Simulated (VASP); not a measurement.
# CmPd3 (Pm-3m) in VASP: single point with PBE

Aim: the single point of CmPd3 with PBE.

Program: VASP 6.6.1. These are calculated values, not measurements. Logs are shortened: lines on timing, memory, paths and dates and some standing lists are left out, and cuts for length are marked.

## (1) The crystal as given

The structure is cubic, space group Pm-3m (No. 221). The conventional cell has a = 4.255 Å, b = 4.255 Å, c = 4.255 Å, α = 90.00°, β = 90.00°, γ = 90.00°. Cm (site symmetry m-3m) is surrounded by 12 Pd at 3.01 Å. Around Pd (site symmetry 4/mmm) lie 4 Cm at 3.01 Å and 8 Pd at 3.01 Å.

The cell comes from a database or a generator and needn't be the stable form of this composition.

## (2) Single point, PBE, collinear spin, typed start

File INCAR:

```
ALGO = Normal
EDIFF = 1E-6
ENCUT = 520
GGA = PE
ISIF = 2
ISMEAR = 0
ISPIN = 2
LASPH = T
LCHARG = F
LMAXMIX = 6
LORBIT = 11
LREAL = F
LWAVE = F
MAGMOM = 7 0 0 0
NBANDS = 36
NELM = 150
PREC = Accurate
SIGMA = 0.05
```

File KPOINTS:

```
k-points
0
Gamma
  8 8 8
```

File POSCAR:

```
CmPd3
1.0
    4.2547604697      0.0000000000      0.0000000000
    0.0000000000      4.2547604697      0.0000000000
    0.0000000000      0.0000000000      4.2547604697
Cm Pd
1 3
Direct
    0.0000000000      0.0000000000      0.0000000000
    0.0000000000      0.5000000000      0.5000000000
    0.5000000000      0.5000000000      0.0000000000
    0.5000000000      0.0000000000      0.5000000000
```

Potentials or basis: VASP PAW PBE potentials, release 64 (Cm, Pd).

Command:

```bash
cat potpaw_PBE.64/Cm/POTCAR potpaw_PBE.64/Pd/POTCAR > POTCAR
mpirun -np 1 vasp_std > vasp.out
```

OUTCAR:

```text
EDIFF = 1E-6
   ENCUT = 520
   GGA = PE
   ISIF = 2
   ISMEAR = 0
   ISPIN = 2
   LASPH = T
   LORBIT = 11
   LREAL = F
   NELM = 150
   PREC = Accurate

 ion  position               nearest neighbor table
   1  0.000  0.000  0.000-   2 3.01   3 3.01   4 3.01   2 3.01   4 3.01   2 3.01   3 3.01   2 3.01
                             3 3.01   4 3.01   4 3.01   3 3.01
   2  0.000  0.500  0.500-   1 3.01   3 3.01   4 3.01   1 3.01   3 3.01   1 3.01   4 3.01   1 3.01
                             3 3.01   4 3.01   3 3.01   4 3.01
   3  0.500  0.500  0.000-   1 3.01   2 3.01   4 3.01   2 3.01   4 3.01   1 3.01   4 3.01   4 3.01
                             1 3.01   2 3.01   2 3.01   1 3.01
   4  0.500  0.000  0.500-   1 3.01   2 3.01   3 3.01   1 3.01   3 3.01   2 3.01   3 3.01   3 3.01
                             1 3.01   2 3.01   1 3.01   2 3.01

  LATTYP: Found a simple cubic cell.
 ALAT       =     4.2547604697

  Lattice vectors:

 A1 = (   4.2547604697,   0.0000000000,   0.0000000000)
 A2 = (   0.0000000000,   4.2547604697,   0.0000000000)
 A3 = (   0.0000000000,   0.0000000000,   4.2547604697)

Analysis of symmetry for initial positions (statically):
=====================================================================
 Subroutine PRICEL returns:
 Original cell was already a primitive cell.

 Routine SETGRP: Setting up the symmetry group for a
 simple cubic supercell.

 Subroutine GETGRP returns: Found 48 space group operations
 (whereof 48 operations were pure point group operations)
 out of a pool of 48 trial point group operations.

The static configuration has the point symmetry O_h .

Analysis of symmetry for dynamics (positions and initial velocities):
=====================================================================
 Subroutine PRICEL returns:
 Original cell was already a primitive cell.

 Routine SETGRP: Setting up the symmetry group for a
 simple cubic supercell.

 Subroutine GETGRP returns: Found 48 space group operations
 (whereof 48 operations were pure point group operations)
 out of a pool of 48 trial point group operations.

The dynamic configuration has the point symmetry O_h .

Analysis of structural, dynamic, and magnetic symmetry:
=====================================================================
 Subroutine PRICEL returns:
 Original cell was already a primitive cell.

 Routine SETGRP: Setting up the symmetry group for a
 simple cubic supercell.

 Subroutine GETGRP returns: Found 48 space group operations
[... 138 lines left out ...]
 spin polarized calculation
 Gauss-broadening in eV      SIGMA  =   0.05
  energy-cutoff  :      520.00
  volume of cell :       77.02
 maximum number of plane-waves:      2103
 NGX is ok and might be reduce to    32
   NGX = 15   NGY = 15   NGZ = 15

 number of electron      47.9999974 magnetization      -0.1920143

 number of electron      47.9999974 magnetization       1.2230612

 Free energy of the ion-electron system (eV)
  ---------------------------------------------------
  ext. energy  EPLUGINS =         0.00000000
  ---------------------------------------------------
  free energy    TOTEN  =       -32.00503600 eV

  energy without entropy =      -31.96587349  energy(sigma->0) =      -31.98545475

 E-fermi :   8.8747     XC(G=0): -12.1318

 val. band max:        8.8744656666   @ k =   0.5000   0.1250   0.1250
 cond. band min:       8.8747539151   @ k =   0.2500   0.2500   0.2500
 fundamental gap:      0.0002882485
 Fermi energy:         8.8747289594

 spin component 1

 k-point     1 :       0.0000    0.0000    0.0000
  band No.  band energies     occupation
      1     -40.8562      1.00000
      2     -11.0439      1.00000
      3     -11.0438      1.00000
      4     -11.0438      1.00000
      5       2.8136      1.00000
      6       4.5624      1.00000
[... 925 lines left out ...]
     35      15.4625      0.00000
     36      18.5698      0.00000

 [... further k-points ...]

 spin component 2

 k-point     1 :       0.0000    0.0000    0.0000
  band No.  band energies     occupation
      1     -40.2652      1.00000
      2     -10.6189      1.00000
      3     -10.6188      1.00000
      4     -10.6188      1.00000
      5       2.8645      1.00000
      6       4.5940      1.00000
[... 925 lines left out ...]
     35      15.6335      0.00000
     36      18.7026      0.00000

 [... further k-points ...]

------------------------ aborting loop because EDIFF is reached ----------------------------------------

  FORCE on cell =-STRESS in cart. coord.  units (eV):
  Direction    XX          YY          ZZ          XY          YZ          ZX
  --------------------------------------------------------------------------------------
  -------------------------------------------------------------------------------------
  Total       -4.5636614     -4.5636614     -4.5636614     -0.0000000     -0.0000000      0.0000000
  in kB      -94.9289439    -94.9289439    -94.9289439     -0.0000000     -0.0000000      0.0000000
  external PRESSURE =     -94.9289439 kB  Pullay stress =       0.0000000 kB

 VOLUME and BASIS-vectors are now :
 -----------------------------------------------------------------------------
  energy-cutoff  :      520.00
  volume of cell :       77.02
      direct lattice vectors                 reciprocal lattice vectors
     4.254760470  0.000000000  0.000000000     0.235030857  0.000000000  0.000000000
     0.000000000  4.254760470  0.000000000     0.000000000  0.235030857  0.000000000
     0.000000000  0.000000000  4.254760470     0.000000000  0.000000000  0.235030857

 POSITION                                       TOTAL-FORCE (eV/Angst)
 -----------------------------------------------------------------------------------
      0.00000      0.00000      0.00000         0.000000      0.000000      0.000000
      0.00000      2.12738      2.12738         0.000000      0.000000      0.000000
      2.12738      2.12738      0.00000         0.000000      0.000000      0.000000
      2.12738      0.00000      2.12738         0.000000      0.000000      0.000000
 -----------------------------------------------------------------------------------
    total drift:                                0.000000     -0.000000     -0.000000

  FREE ENERGIE OF THE ION-ELECTRON SYSTEM (eV)
  ---------------------------------------------------
  free  energy   TOTEN  =       -32.0050359994 eV

  energy  without entropy=      -31.9658734947  energy(sigma->0) =      -31.98545475

 total charge

# of ion       s       p       d       f       tot
--------------------------------------------------
    1        2.212   6.238   0.704   7.124  16.278
    2        0.457   0.319   8.534   0.000   9.309
    3        0.457   0.319   8.534   0.000   9.309
    4        0.457   0.319   8.534   0.000   9.309
--------------------------------------------------
tot          3.581   7.196  26.305   7.124  44.206

 magnetization (x)

# of ion       s       p       d       f       tot
--------------------------------------------------
    1        0.005  -0.014   0.023   1.066   1.080
    2        0.002   0.009   0.021   0.000   0.032
    3        0.002   0.009   0.021   0.000   0.032
    4        0.002   0.009   0.021   0.000   0.032
--------------------------------------------------
tot          0.011   0.013   0.087   1.066   1.177
```

Run time: 6.3 min. Hardware: 1 thread of Intel Xeon Platinum 8488C (Sapphire Rapids), shared host; peak memory 0.32 GiB.

Results:

| Item | Value |
| --- | --- |
| Free energy | -32.0050 eV |
| Pressure | -9.5 GPa |
| Band gap on the k mesh | none (metal or under the smearing width) |
| Net moment | 1.22 μB per cell |
| Site moments | Cm +1.08; Pd +0.03 μB |
| Valence electrons inside the program's atomic spheres | Cm 16.28; Pd 9.31 |

Caveat: the magnetic or orbital state may not be the lowest; spin-orbit coupling is left out, which moves the levels of the heavy elements; the moment fell far below its start of 7 μB, so a state of higher moment may lie lower in energy.
